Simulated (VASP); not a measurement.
SnO (litharge) is relaxed at rising pressure, each step from the one before. Symmetry mostly holds the structure type, and other phases were not tried. The mesh follows the cell, and a change of mesh leaves a small step in the series.

Given:

```cif
data_O2Sn2
_chemical_formula_sum 'Sn2 O2'
_space_group_name_H-M_alt 'P 1'
_space_group_IT_number 1
_cell_length_a 3.86779
_cell_length_b 3.86779
_cell_length_c 5.05264
_cell_angle_alpha 90.000
_cell_angle_beta 90.000
_cell_angle_gamma 90.000
loop_
_space_group_symop_operation_xyz
  'x, y, z'
loop_
_atom_site_label
_atom_site_type_symbol
_atom_site_fract_x
_atom_site_fract_y
_atom_site_fract_z
_atom_site_occupancy
Sn1 Sn 0.50000 0.00000 0.76982 1
Sn2 Sn 0.00000 0.50000 0.23018 1
O1 O 0.50000 0.50000 0.00000 1
O2 O 0.00000 0.00000 0.00000 1
```

Computed with PBE GGA, VASP's PBE PAW potentials (set 64) (plane waves; VASP). Numerical set-up: 620 eV cut-off, Γ-centred meshes as in the table, Gaussian smearing of 0.050 eV at 0 GPa and first-order Methfessel-Paxton smearing of 0.1 eV at all higher pressures, potentials Sn_d O.

Without a dispersion term in the relaxation, distances and binding between the weakly bound layers, chains or molecules are unreliable, and so is what depends on them. Unless said otherwise, spin-orbit coupling is left out, though it shifts the bands of the heavy elements here.

| P (GPa) | V (Å³/atom) | H − H(0) (eV/atom) | space group | gap on the mesh (eV) | k-mesh |
|---|---|---|---|---|---|
| 0 | 18.90 | 0.000 | P4/nmm | 0.46 | 6×6×5 |
| 5 | (withheld) | (withheld) | P4/nmm | 0.00 | 8×8×7 |
| 10 | 15.34 | 1.043 | P4/nmm | 0.00 | 8×8×7 |
| 20 | (withheld) | (withheld) | P4/nmm | 0.00 | 8×8×7 |
| 30 | 13.12 | 2.799 | P4/nmm | 0.00 | 9×9×8 |
| 45 | 12.23 | 3.985 | P4/nmm | 0.00 | 9×9×8 |

Q: Fill in the missing entries.

A: 
- 20, V (Å³/atom): 13.94
- 20, H − H(0) (eV/atom): 1.955
- 5, V (Å³/atom): 16.44
- 5, H − H(0) (eV/atom): 0.547

Pressures at which the relaxation failed are left out.

The compound is SnO in the litharge structure.
